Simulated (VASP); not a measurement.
Crystal: Ca2TiN2.

```
CELL_PARAMETERS angstrom
-1.88271 1.88271 6.07764
1.88271 -1.88271 6.07764
1.88271 1.88271 -6.07764
ATOMIC_POSITIONS crystal
Ca 0.14225 0.14225 0.00000
Ca 0.85775 0.85775 0.00000
Ti 0.50000 0.50000 0.00000
N 0.64450 0.64450 0.00000
N 0.35550 0.35550 0.00000
```

The cell was built by a generator and needn't be a form met in nature.

```yaml
Program: VASP 6.6.1
Task: relaxation of cell and atoms
Functional: PBE
Potentials_or_basis: VASP PAW PBE potentials, release 64 (Ca_sv, Ti_sv, N)
Cutoff: 520 eV
k_mesh: 5 × 5 × 5
Occupations: gaussian, width 0.15 eV
Spin: no spin polarisation
```

At the start: pressure 7.2 GPa; volume 17.23 Å³/atom.

Where does the relaxation end?

Over 14 steps the energy falls by 300.5 meV/atom and the volume is 16.66 Å³/atom (-3.3 %); space group I4/mmm (No. 139, to 0.05 Å).

Step by step:
```
step  energy change (eV)  largest force (eV/Å)  pressure (GPa)  volume (Å³)
   1              0.0000                3.6357            7.15        86.17
   2              0.4085                3.5672          -12.40        95.19
   3             -0.7375                2.0094           -5.15        89.78
   4             -0.7477                2.0482           -4.12        89.45
   5             -0.7489                2.0651           -3.82        89.30
   6             -1.2219                1.2658           -1.83        85.85
   7             -1.4633                0.4255            1.74        81.59
   8             -1.4640                0.4163            1.92        81.39
   9             -1.4919                0.3409           -0.72        83.51
  10             -1.4923                0.3353           -0.65        83.48
  11             -1.4950                0.3075            0.38        83.31
  12             -1.4981                0.1570            0.02        83.38
  13             -1.5015                0.0948           -0.15        83.35
  14             -1.5023                0.0257           -0.19        83.32
```

Final structure:
```cif
data_structure
_symmetry_space_group_name_H-M 'P 1'
_symmetry_Int_Tables_number 1
_cell_length_a 7.1569
_cell_length_b 7.1569
_cell_length_c 7.1569
_cell_angle_alpha 151.494
_cell_angle_beta 151.494
_cell_angle_gamma 40.753
_cell_volume 83.32
loop_
_atom_site_label
_atom_site_type_symbol
_atom_site_fract_x
_atom_site_fract_y
_atom_site_fract_z
_atom_site_occupancy
Ca1 Ca 0.16336 0.16336 0.00000 1
Ca2 Ca 0.83664 0.83664 0.00000 1
Ti1 Ti 0.50000 0.50000 0.00000 1
N1 N 0.64272 0.64272 0.00000 1
N2 N 0.35728 0.35728 0.00000 1
```

Caveat: the k mesh is coarse (spacing up to 0.47 Å⁻¹), so the values aren't converged; the relaxation stopped at a loose force limit of 0.08 eV/Å, so its end isn't a converged minimum.

Time and hardware: the PBE cell relaxation behind this (5 atoms in its input) took 16 min (wall time) on one MPI rank of Intel Xeon Platinum 8259CL (Skylake/Cascade Lake). The command was `mpirun -np 1 vasp_std > vasp.out`. The host was shared with other jobs, which can slow a run.
